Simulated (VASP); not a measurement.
Given:

```xyz
1
Lattice="-1.6527 1.6527 1.6527 1.6527 -1.6527 1.6527 1.6527 1.6527 -1.6527" Properties=species:S:1:pos:R:3 pbc="T T T"
Nb     0.0000     0.0000     0.0000
```

Level of theory: PBE GGA, VASP's PBE PAW potentials (set 64) (plane waves; VASP). Run with 480 eV cut-off, 18×18×18 Γ-centred mesh, first-order Methfessel-Paxton smearing of 0.10 eV, potentials Nb_sv.

Each row applies one change to this cell, which was relaxed at other settings and keeps the small stress of the first row; at a fixed cut-off the stress holds a Pulay part, so it need not integrate to ΔE exactly. Stress is in GPa, positive when the cell is compressed.

```csv
change,ΔE (meV/atom),σxx,σyy,σzz,"largest shear component, with its sign (GPa)",largest force (eV/Å)
none,0.0,0.38,0.38,0.38,0.00,0.000
uniaxial strain of +0.5 % along z,0.0,-0.26,-0.26,-0.87,0.00,0.000
uniaxial strain of -0.5 % along z,0.7,1.03,1.03,1.67,0.00,0.000
uniaxial strain of +1.0 % along z,0.8,-0.88,-0.88,-2.05,0.00,0.000
uniaxial strain of -1.0 % along z,2.2,1.71,1.71,2.98,0.00,0.000
uniaxial strain of +1.5 % along z,2.1,-1.50,-1.50,-3.18,0.00,0.000
uniaxial strain of -1.5 % along z,4.4,2.44,2.44,4.27,0.00,0.000
uniaxial strain of +2.0 % along z,4.0,-2.13,-2.13,-4.26,0.00,0.000
uniaxial strain of -2.0 % along z,(withheld),(withheld),(withheld),(withheld),(withheld),(withheld)
uniaxial strain of +2.5 % along z,6.6,-2.75,-2.75,-5.31,0.00,0.000
uniaxial strain of -2.5 % along z,11.0,4.04,4.04,6.74,0.00,0.000
uniaxial strain of +3.0 % along z,9.6,-3.36,-3.36,-6.35,0.00,0.000
uniaxial strain of -3.0 % along z,(withheld),(withheld),(withheld),(withheld),(withheld),(withheld)
```

### Question
Some entries are withheld; supply them.

### Answer

- uniaxial strain of -3.0 % along z, ΔE (meV/atom): 15.3
- uniaxial strain of -3.0 % along z, σxx: 4.88
- uniaxial strain of -3.0 % along z, σyy: 4.88
- uniaxial strain of -3.0 % along z, σzz: 7.95
- uniaxial strain of -3.0 % along z, largest shear component, with its sign (GPa): 0.00
- uniaxial strain of -3.0 % along z, largest force (eV/Å): 0.000
- uniaxial strain of -2.0 % along z, ΔE (meV/atom): 7.4
- uniaxial strain of -2.0 % along z, σxx: 3.22
- uniaxial strain of -2.0 % along z, σyy: 3.22
- uniaxial strain of -2.0 % along z, σzz: 5.53
- uniaxial strain of -2.0 % along z, largest shear component, with its sign (GPa): 0.00
- uniaxial strain of -2.0 % along z, largest force (eV/Å): 0.000

Failed runs are left out, and for metals the shear rows, which the mesh's noise covers.

The compound is Nb in the bcc structure.
